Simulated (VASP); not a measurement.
Consider the following.

```xyz
4
Lattice="2.0980 -3.6339 0.0000 2.0980 3.6339 0.0000 0.0000 0.0000 6.8149" Properties=species:S:1:pos:R:3 pbc="T T T"
Cd     2.0980    -1.2113     3.4075
Cd     2.0980     1.2113     0.0000
S      2.0980    -1.2113     5.9766
S      2.0980     1.2113     2.5692
```

Level of theory: PBE GGA, VASP's PBE PAW potentials (set 64) (plane waves; VASP). Settings: 480 eV cut-off, 6×6×4 Γ-centred mesh, Gaussian smearing of 0.050 eV, potentials Cd S.

Each relaxation starts from this cell, which at these settings is already under a pressure of 0.39 GPa, so the changes below are not counted from zero pressure; other phases were not tried.

Question: The cell is relaxed at 1 GPa. What happens?

Answer: The volume per atom goes from 25.98 to 25.70 Å³ (-1.1 %), and the cell becomes a = 4.1803 Å, b = 4.1803 Å, c = 6.7926 Å, α = 90.00°, β = 90.00°, γ = 120.00°, space group P6_3mc. The gap on the mesh goes from 1.12 to 1.15 eV.

Question: The cell is relaxed at 15 GPa. What happens?

Answer: The volume per atom goes from 25.98 to 21.75 Å³ (-16.3 %), and the cell becomes a = 3.9405 Å, b = 3.9405 Å, c = 6.4710 Å, α = 90.00°, β = 90.00°, γ = 120.00°, space group P6_3mc. The gap on the mesh goes from 1.12 to 1.50 eV.

Failed runs are left out, and for metals the shear rows, which the mesh's noise covers.

The compound is CdS in the wurtzite structure.
